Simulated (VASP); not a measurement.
```
CELL_PARAMETERS angstrom
      0.00000     3.17682     3.17682
      3.17682     0.00000     3.17682
      3.17682     3.17682     0.00000
ATOMIC_POSITIONS crystal
  Mg 0.25000 0.25000 0.25000
  Mg 0.75000 0.75000 0.75000
  Si 0.00000 0.00000 0.00000
```

Calculation: PBE GGA with D4 dispersion, VASP's PBE PAW potentials (set 64) (plane waves; VASP 6.6.1). Run with 520 eV cut-off, 6×6×6 Γ-centred mesh, Gaussian smearing of 0.050 eV, potentials Mg Si.

Question: Give the stress tensor in GPa (positive for a compressed cell).

Answer: 
```
-1.53   0.00   0.00
 0.00  -1.53   0.00
 0.00   0.00  -1.53
```
The pressure is its mean diagonal, -1.53 GPa.

The compound is Mg2Si in the antifluorite structure. This cell is one point of a volume scan, at 1.03 of the reference volume.
